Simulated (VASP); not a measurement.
The cell holds one GaN (wurtzite) (1 0 -1 0) slab, with vacuum along c, ions free to move until forces fall under 0.03 eV/Å, no reconstruction beyond this cell, dipole correction on. Ionisation potential and electron affinity count from the cell's own band edges, surface states included.

Input:

```yaml
crystal:
  lattice:
    - [5.24060, 0.00000, 0.00000]
    - [0.00000, 3.21966, 0.00000]
    - [0.00000, 0.00000, 26.29266]
  atoms:
    - { symbol: Ga, position: [0.02786, 0.00000, 0.66622] }
    - { symbol: Ga, position: [0.49251, 0.50000, 0.64573] }
    - { symbol: Ga, position: [0.00104, 0.50000, 0.56883] }
    - { symbol: Ga, position: [0.49607, 0.00000, 0.53653] }
    - { symbol: Ga, position: [0.99607, 0.00000, 0.46347] }
    - { symbol: Ga, position: [0.50104, 0.50000, 0.43117] }
    - { symbol: Ga, position: [0.99251, 0.50000, 0.35427] }
    - { symbol: Ga, position: [0.52786, 0.00000, 0.33378] }
    - { symbol: N, position: [0.37303, 0.00000, 0.67629] }
    - { symbol: N, position: [0.86836, 0.50000, 0.64232] }
    - { symbol: N, position: [0.37536, 0.50000, 0.57094] }
    - { symbol: N, position: [0.87378, 0.00000, 0.53532] }
    - { symbol: N, position: [0.37378, 0.00000, 0.46468] }
    - { symbol: N, position: [0.87536, 0.50000, 0.42906] }
    - { symbol: N, position: [0.36836, 0.50000, 0.35768] }
    - { symbol: N, position: [0.87303, 0.00000, 0.32371] }
```

The numbers are results of PBE GGA, VASP's PBE PAW potentials (set 64) (plane waves; VASP 6.6.1), not measurements. Settings: 450 eV cut-off, 4×6×1 Γ-centred mesh, Gaussian smearing of 0.050 eV, potentials Ga_d N.

Slab and bulk use different k-meshes, so the surface energy is good to a few per cent at best.

**Question.** Predict its surface energy, ionisation potential, electron affinity, band gap (on the k-mesh).

**Answer.** 
The surface energy is 1.57 J/m². The ionisation potential is 5.70 eV. The electron affinity is 4.21 eV. The band gap (on the k-mesh) is 1.49 eV.

The cell is a thin slab with vacuum, built from GaN (wurtzite): (100) face.
